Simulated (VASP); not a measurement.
VASP input:

File KPOINTS:
```
Automatic mesh
0
Gamma
9 9 9
0 0 0
```

### INCAR
```
! general
SYSTEM  = Sn
PREC    = Accurate
ENCUT   = 520
LREAL   = .False.
LASPH   = .True.

! electronic loop
EDIFF   = 1E-6
NELM    = 100
ALGO    = Normal
LMAXMIX = 4

! smearing
ISMEAR  = 1
SIGMA   = 0.1

! functional
GGA     = PE
IVDW    = 11

! ions
IBRION  = 2
NSW     = 60
ISIF    = 3
EDIFFG  = -0.01

! output
LWAVE   = .False.
LCHARG  = .False.
```

### POSCAR
```
Sn
1.0
  0.0000000000   3.3069118771   3.3069118771
  3.3069118771   0.0000000000   3.3069118771
  3.3069118771   3.3069118771   0.0000000000
Sn
2
direct
  0.0000000000   0.0000000000   0.0000000000
  0.2500000000   0.2500000000   0.2500000000
```

POTCAR, in this order: Sn_d (PBE.64 set). Program: vasp_std.

Write an equivalent input for Quantum ESPRESSO's pw.x.

One equivalent input (not run):
```
&CONTROL
  calculation = 'vc-relax'
  pseudo_dir = './pseudo'
  outdir = './out'
  tprnfor = .true.
  tstress = .true.
  nstep = 60
  forc_conv_thr = 0.00039
/
&SYSTEM
  ibrav = 0
  nat = 2
  ntyp = 1
  ecutwfc = 72
  occupations = 'smearing'
  smearing = 'methfessel-paxton'
  degauss = 0.00735
  input_dft = 'pbe'
  vdw_corr = 'grimme-d3'
  dftd3_version = 3
  dftd3_threebody = .false.
/
&ELECTRONS
  conv_thr = 7.3e-08
  electron_maxstep = 100
/
&IONS
/
&CELL
/
ATOMIC_SPECIES
  Sn 118.710 Sn.upf
CELL_PARAMETERS angstrom
     0.0000000    3.3069119    3.3069119
     3.3069119    0.0000000    3.3069119
     3.3069119    3.3069119    0.0000000
ATOMIC_POSITIONS crystal
  Sn   0.0000000  0.0000000  0.0000000
  Sn   0.2500000  0.2500000  0.2500000
K_POINTS automatic
  9 9 9 0 0 0
```
Limits of the translation: the potentials are each code's own (VASP's PAW set, PseudoDojo norm-conserving files in pw.x), so ENCUT and ecutwfc are chosen apart and not converted; conv_thr bounds pw.x's estimated SCF error, while EDIFF bounds the energy change between steps; forc_conv_thr acts on force components and is met together with etot_conv_thr.

The compound is Sn in the diamond structure, grey tin, stable below 13 °C. It was relaxed first, which changed the volume by +6 %. The start is the result of an earlier pass.
